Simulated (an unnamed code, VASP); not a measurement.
## SiSe2: VASP beside the unnamed code

Wanted: the spread between two codes on one cell, functional and k mesh. Of the first pair: The structure shown is the start of the unnamed-code relaxation below; VASP solves that cell, so the two are compared at the walk's first step.

Program: the unnamed code. Level of theory: plane waves, with VASP 6.6.1 beside it; PBE. Results are calculated unless marked as measured.

### 1. Set-up

The cell holds 3 atoms: 1 Si and 2 Se. Cell: a = 3.421 Å, b = 3.421 Å, c = 32.800 Å, α = 90.0°, β = 90.0°, γ = 120.0°. Vacuum lies along c.

As a file:

```cif
data_structure
_symmetry_space_group_name_H-M 'P 1'
_symmetry_Int_Tables_number 1
_cell_length_a 3.4209
_cell_length_b 3.4209
_cell_length_c 32.8000
_cell_angle_alpha 90.000
_cell_angle_beta 90.000
_cell_angle_gamma 120.000
_cell_volume 332.42
loop_
_atom_site_label
_atom_site_type_symbol
_atom_site_fract_x
_atom_site_fract_y
_atom_site_fract_z
_atom_site_occupancy
Si1 Si 0.00000 0.00000 0.50000 1
Se2 Se 0.33333 0.66667 0.54238 1
Se3 Se 0.66667 0.33333 0.45762 1
```

### 2. The unnamed code: relaxation, PBE

The unnamed code runs on its PAW soft_1 files.

The two programs are compared at the cell with which this relaxation starts, whose forces are those of its first step.

Contents of input.yaml:

```yaml
crystal:
  lattice:
    - [3.4209291, 0.0, 0.0]
    - [-1.71046455, 2.9626115051, 0.0]
    - [0.0, 0.0, 32.8]
  atoms:
    - { symbol: Si, position: [0.0, 0.0, 0.5] }
    - { symbol: Se, position: [0.3333333333, 0.6666666667, 0.5423796825] }
    - { symbol: Se, position: [0.6666666667, 0.3333333333, 0.4576203175] }
  periodic: [true, true, false]
kpoints:
  mp_grid: { grid: [9, 9, 1] }
hamiltonian:
  xc: pbe
  pseudopotentials: { kind: paw, paw: { folder: soft_1 } }
scf:
  occupations: { method: fermi_dirac, width: 0.02 }
relax:
  f_tol: 0.01
  max_steps: 100
  cell: {}
```

Run with:

```bash
> dft run input.yaml --threads 4 --pin off --max-ram 17510MiB --backend cpu --events-out ev --progress --plain --runs-dir out
```

Numbers of over 12 decimals in the logs are rounded to 6 here.

Output:

```text
Engine: dft, aarch64-unknown-linux-gnu
Pseudopotentials: kind: paw
Pseudopotential: Si, paw, valence charge 4, recommended cutoff 420 eV (normal), soft_1/Si.paw
Pseudopotential: Se, paw, valence charge 16, recommended cutoff 420 eV (normal), soft_1/Se.paw
Functional definition: PBE
  parameter kappa = 0.804
  parameter beta = 0.066725
  exchange = pbe_x(kappa = kappa, mu = beta*pi^2/3)
  correlation = pbe_c(beta = beta)
Crystal: 3 atoms, lattice volume = 332.424 Å³
Basis set: ecut = 420 eV, 6481 PW (Γ), exchange–correlation on 48×48×450 points (8 copies of the dense FFT grid, shifted against one another)
Bands: 22, of which v1, the nominal top of the filled ones, is band 18 counted from 1 (17 counted from 0)
Symmetry: 12 space group operations
Space group: P-3m1 (ITA 164), of the structure as read, at distance tolerance 6.9e-5 Å
k-points: 12 of 81
Non-local potential: Si, projectors of the file, l = 0: 2, l = 1: 2, l = 2: 1
Non-local potential: Se, projectors of the file, l = 0: 2, l = 1: 2, l = 2: 3, l = 3: 1
PAW form: soft (Blöchl's): semilocal exchange-correlation on the pseudo side does not see the compensation charge
PAW one-centre angular grid: Si, 110 points (default); XC on 64 Gauss nodes
PAW one-centre angular grid: Se, 590 points (default); XC on 64 Gauss nodes
Initial density: superposition of atomic densities (neutral atoms: chi_scale 0, normalization atom)
Initial wavefunctions: pseudopotential atomic-orbital guess
Functional: x = pbe(κ = 0.804, μ = 0.219515), c = pbe(β = 0.066725)
iter 1 solved again at ethr=1.84e-3 eV; its pass at ethr=3.10e-3 eV (dr2=6.64e-1 eV) is discarded
SCF iter   1: F=—  HF=-11575.018571 eV  |F-HF|=—  |Δ(HF+E_count)|=         —  Δρ=1.45e-2  dr2=6.67e-1  ethr=1.84e-3  ⟨swp⟩=2.0  Hψ=2639  notcnv=0
preconditioner: auto → Resta (q_TF=auto, 1.884 Å⁻¹)  ε∞=1.6  [insulator: Δε(μ)=0.814 eV  Ē_g=10.621 eV  σ=0.020 eV  W_gap=1.00  n_scr=18 (ndim 8)  ℏωp=8.1 eV  f_vac=0.789  D(μ)=0.00/eV (n_scr^D=0)  ε∞_Penn≈1.6  vacuum switching on, ρ_ref=8.2e-3 e/Å³]
SCF iter   2: F=—  HF=-11574.885215 eV  |F-HF|=—  |Δ(HF+E_count)|=   1.33e-1  Δρ=6.98e-3  dr2=1.11e-1  ethr=1.84e-3  ⟨swp⟩=3.7  Hψ=479  notcnv=0
SCF iter   3: F=—  HF=-11574.873864 eV  |F-HF|=—  |Δ(HF+E_count)|=   1.14e-2  Δρ=1.74e-3  dr2=1.88e-2  ethr=3.10e-4  ⟨swp⟩=3.5  Hψ=516  notcnv=0
SCF iter   4: F=—  HF=-11574.871289 eV  |F-HF|=—  |Δ(HF+E_count)|=   2.58e-3  Δρ=5.11e-4  dr2=2.22e-3  ethr=5.22e-5  ⟨swp⟩=4.6  Hψ=531  notcnv=0
SCF iter   5: F=—  HF=-11574.870863 eV  |F-HF|=—  |Δ(HF+E_count)|=   4.25e-4  Δρ=1.68e-4  dr2=4.31e-5  ethr=6.16e-6  ⟨swp⟩=3.1  Hψ=508  notcnv=0
SCF iter   6: F=—  HF=-11574.870839 eV  |F-HF|=—  |Δ(HF+E_count)|=   2.41e-5  Δρ=4.22e-5  dr2=3.54e-6  ethr=1.20e-7  ⟨swp⟩=3.1  Hψ=443  notcnv=0
SCF iter   7: F=—  HF=-11574.870843 eV  |F-HF|=—  |Δ(HF+E_count)|=   4.00e-6  Δρ=4.92e-6  dr2=1.11e-7  ethr=9.84e-9  ⟨swp⟩=3.0  Hψ=461  notcnv=0
SCF iter   8: F=-11574.870843 eV  HF=-11574.870843 eV  |F-HF|=2.07e-9  |Δ(HF+E_count)|=   4.23e-8  Δρ=7.04e-7  dr2=1.87e-9  ethr=2.78e-10  ⟨swp⟩=7.1  Hψ=1123  notcnv=0
SCF 1 converged in 8 iterations: F = -11574.870843 eV  dr2 = 1.87e-9
  greatest PAW one-centre occupation: 1.000 electrons in one spin orbital (limit 2), on the Se atom at site 2 (counted from 0), in its partial waves of l = 2
relax step   1: F+E_penalty+E_count = -11574.87084309 eV  Δ(F+E_penalty+E_count) = +0.000e0 eV  max|allowed force component| = 9.639e-1 eV/Å  Δτ_max = 0.0000 Å  P = +4.464 N/m  Ω = 332.424 Å³  fix = [c, alpha, beta]  reactions: c +0.000 N/m  (8 SCF iters, dr2 threshold 1.00e-7 eV, accepted)
[...]
relax step   2: F+E_penalty+E_count = -11574.96316545 eV  Δ(F+E_penalty+E_count) = -9.232e-2 eV  max|allowed force component| = 2.004e-1 eV/Å  Δτ_max = 0.0712 Å  P = +1.553 N/m  Ω = 339.712 Å³  energy of the carried Pulay correction = -9.986e-5 eV  fix = [c, alpha, beta]  reactions: c +0.000 N/m  (6 SCF iters, dr2 threshold 3.00e-7 eV, accepted)
[...]
relax step   3: F+E_penalty+E_count = -11574.98191157 eV  Δ(F+E_penalty+E_count) = -1.875e-2 eV  max|allowed force component| = 2.534e-2 eV/Å  Δτ_max = 0.0273 Å  P = -0.076 N/m  Ω = 350.207 Å³  energy of the carried Pulay correction = -2.399e-4 eV  fix = [c, alpha, beta]  reactions: c -0.000 N/m  (6 SCF iters, dr2 threshold 3.00e-7 eV, accepted)
[...]
relax step   4: F+E_penalty+E_count = -11574.98203044 eV  Δ(F+E_penalty+E_count) = -1.189e-4 eV  max|allowed force component| = 2.113e-3 eV/Å  Δτ_max = 0.0024 Å  P = -0.004 N/m  Ω = 349.609 Å³  energy of the carried Pulay correction = -2.321e-4 eV  fix = [c, alpha, beta]  reactions: c -0.000 N/m  (5 SCF iters, dr2 threshold 4.01e-8 eV, accepted)
[...]
relax step   5: F+E_penalty+E_count = -11574.98223479 eV  Δ(F+E_penalty+E_count) = -2.044e-4 eV  max|allowed force component| = 2.017e-3 eV/Å  Δτ_max = 0.0000 Å  P = -0.005 N/m  Ω = 349.609 Å³  fix = [c, alpha, beta]  reactions: c -0.000 N/m  stress off target by 4.77e-3 N/m on what of the cell is left free  SCF on the basis re-selected at this cell (its energy is not comparable with the rows above)  (8 SCF iters)
basis re-selected at this cell: Δ(F+E_penalty+E_count) = -2.044e-4 eV, ΔP = -0.001 N/m vs the last step (what re-selecting the basis moved, of the pressure what is left beyond the Pulay correction that the steps carried, after the strain that the cell walked since its last selection, with what the two solves' SCF thresholds leave and, on support functions, any second-order correction that the steps lacked; it is no m [...]
SCF converged after 8 iterations
Free energy (F): -11574.982235 eV
Harris-Foulkes:  -11574.982235 eV  (|F-HF|=1.28e-9)
Internal energy: -11574.982235 eV  (E = F + TS)
E sigma→0 (E₀):  -11574.982235 eV
Entropy (-TS):   -0.000000 eV (-0.000 meV/atom)
Fermi energy:    -5.381605 eV
--- Per-component energies (eV) ---
  E_band       = -1234.118816
  E_kinetic    = 264.469422
  E_local      = -77410.922287  (includes V_loc(G=0)·N_el)
  E_nonlocal   = -688.302996
  E_hartree    = 38603.904804
  E_xc         = -227.308680
  E_vxc        = -229.504588  (∫ρ·V_xc dr)
  E_paw        = -4771.322353  (= ΣΔE_a)
  E_vpaw       = -377.667149  (= ΣTr[D̂ρ^β])
  E_aug_tail   = -0.000734  (compensation charges beyond the density's cutoff)
  E_ewald      = 32654.500589
  E_smearing   = -0.000000  (= −TS)
  E_closure    = 0.000000  (closes the sum)
  Σ components = -11574.982235   (vs F -11574.982235, Δ=0.00e0)
--- Forces (eV/Å), atoms counted from 1 ---
  atom   1  Si    -0.00000000     0.00000000     0.00000000
  atom   2  Se     0.00000000     0.00000000     0.00201701
  atom   3  Se    -0.00000000    -0.00000000    -0.00201701
  max |Σ_I F_I| component: 4.34e-19 eV/Å
--- 2D stress c σ (N/m, compression-positive) ---
       -0.004770      -0.000000      -0.000000
       -0.000000      -0.004770      -0.000000
       -0.000000      -0.000000      -0.000000
  P = ½ c Tr σ = -0.0048 N/m
--- Relaxed structure (4 steps of the walk, 4 accepted, 1 SCFs on fresh bases) ---
  F+E_penalty+E_count = -11574.98223479 eV   max|allowed force component| = 2.017e-3 eV/Å   (the final SCF, on the basis selected at the relaxed cell)
  cell:  # Å, volume = 349.6090 Å³
    - [3.508238, 0, 0]
    - [-1.754119, 3.038224, 0]
    - [0, 0, 32.8]
  atoms:
    - { symbol: Si, position: [0, 0, 0.5] }
    - { symbol: Se, position: [0.333333, 0.666667, 0.543789] }
    - { symbol: Se, position: [0.666667, 0.333333, 0.456211] }
```

Elapsed: 7 s, on 4 threads of Arm Neoverse V1, shared host; peak memory 0.62 GiB.

### 3. VASP: single point, PBE, start cell, pair 1

The same cell, functional, mesh and smearing now go to VASP, with its own data sets.

Lines of VASP's logs that name or quote its potential files are left out.

Contents of INCAR:

```
SYSTEM = SiSe2
PREC = Accurate
ENCUT = 400
EDIFF = 1E-06
NELM = 120
ISMEAR = -1
SIGMA = 0.02
LREAL = .FALSE.
ALGO = Normal
GGA = PE
NBANDS = 14
LORBIT = 11
LWAVE = .FALSE.
LCHARG = .FALSE.
ISIF = 2
LDIPOL = .TRUE.
IDIPOL = 3
DIPOL = 0.5 0.5 0.5
LVHAR = .TRUE.
LASPH = .TRUE.
GGA_COMPAT = .FALSE.
EFERMI = MIDGAP
NELMDL = -8
```

Contents of POSCAR:

```
SiSe2
1.0
    3.4209290000      0.0000000000      0.0000000000
   -1.7104650000      2.9626120000      0.0000000000
    0.0000000000      0.0000000000     32.8000000000
Si Se
1 2
Direct
    0.0000000000      0.0000000000      0.5000000000
    0.3333333333      0.6666666667      0.5423796951
    0.6666666667      0.3333333333      0.4576203049
```

Contents of KPOINTS:

```
Automatic mesh
0
Gamma
9 9 1
0 0 0
```

The projector-augmented-wave data sets are Si and Se (PBE family, release 64).

Run with:

```bash
> mpirun -np 1 vasp_std
```

Output:

```text
[banner, memory and clock lines left out]
running    1 mpi-ranks, on    1 nodes
 distrk:  each k-point on    1 cores,    1 groups
 distr:  one band on    1 cores,    1 groups

 POSCAR found type information on POSCAR SiSe
 POSCAR found :  2 types and       3 ions
 LDA part: xc-table for (Slater+PW92), standard interpolation
 POSCAR, INCAR and KPOINTS ok, starting setup
 FFT: planning ... GRIDC
 FFT: planning ... GRID_SOFT
 FFT: planning ... GRID
 WAVECAR not read
 entering main loop
       N       E                     dE             d eps       ncg     rms          rms(c)
DAV:   1     0.122623500295E+03    0.12262E+03   -0.40183E+03   336   0.623E+02
DAV:   2     0.191461269679E+00   -0.12243E+03   -0.11268E+03   604   0.129E+02
DAV:   3    -0.131097748975E+02   -0.13301E+02   -0.13084E+02   468   0.571E+01
DAV:   4    -0.134444809955E+02   -0.33471E+00   -0.33379E+00   434   0.111E+01
DAV:   5    -0.134524081844E+02   -0.79272E-02   -0.79192E-02   470   0.169E+00
DAV:   6    -0.134526808312E+02   -0.27265E-03   -0.27264E-03   482   0.311E-01
DAV:   7    -0.134526908457E+02   -0.10014E-04   -0.10014E-04   508   0.516E-02
DAV:   8    -0.134526910785E+02   -0.23280E-06   -0.23277E-06   420   0.844E-03    0.678E+00
DAV:   9    -0.133379335109E+02    0.11476E+00   -0.10973E-01   432   0.178E+00    0.395E+00
DAV:  10    -0.132991576052E+02    0.38776E-01   -0.14994E-01   450   0.214E+00    0.480E-01
DAV:  11    -0.132978382536E+02    0.13194E-02   -0.12048E-02   444   0.693E-01    0.179E-01
DAV:  12    -0.132976801167E+02    0.15814E-03   -0.64758E-04   478   0.158E-01    0.769E-02
DAV:  13    -0.132976347627E+02    0.45354E-04   -0.45623E-05   464   0.392E-02    0.283E-02
DAV:  14    -0.132976168656E+02    0.17897E-04   -0.71886E-05   462   0.435E-02    0.208E-02
DAV:  15    -0.132977006948E+02   -0.83829E-04   -0.96655E-06   414   0.164E-02    0.827E-03
DAV:  16    -0.132978999119E+02   -0.19922E-03   -0.59055E-05   402   0.299E-02    0.844E-03
DAV:  17    -0.132979533555E+02   -0.53444E-04   -0.30528E-06   450   0.774E-03    0.599E-03
DAV:  18    -0.132980067038E+02   -0.53348E-04   -0.16821E-06   390   0.543E-03    0.166E-03
DAV:  19    -0.132980389852E+02   -0.32281E-04   -0.30748E-07   364   0.239E-03    0.773E-04
DAV:  20    -0.132980660221E+02   -0.27037E-04   -0.77543E-07   366   0.241E-03    0.966E-04
DAV:  21    -0.132980741920E+02   -0.81699E-05   -0.16796E-07   370   0.132E-03    0.216E-04
DAV:  22    -0.132980765934E+02   -0.24013E-05   -0.45624E-08   354   0.725E-04    0.209E-04
DAV:  23    -0.132980778689E+02   -0.12755E-05   -0.27847E-08   324   0.421E-04    0.784E-05
DAV:  24    -0.132980780992E+02   -0.23036E-06   -0.44517E-09   348   0.204E-04
   1 F= -.13298078E+02 E0= -.13298078E+02  d E =-.173864E-07
```

Hardware: 1 MPI rank of Intel Xeon Platinum 8488C (Sapphire Rapids), shared host.

[end of part 1 of 2]

[Lines on the potential files, build, host, timing and source positions are cut from VASP's logs without a mark.]

[Logs are printed without paths, hosts, clocks, repeated set-up lines and the standing remarks that a program may print on its own settings, such as how far it seeks lower states.]

[Hosts, paths, dates, database ids (printed as entryN), source tags and the programs' standing remarks are cut or masked in the printed files.]

[VASP runs that did not converge can be left out without a line of their own.]
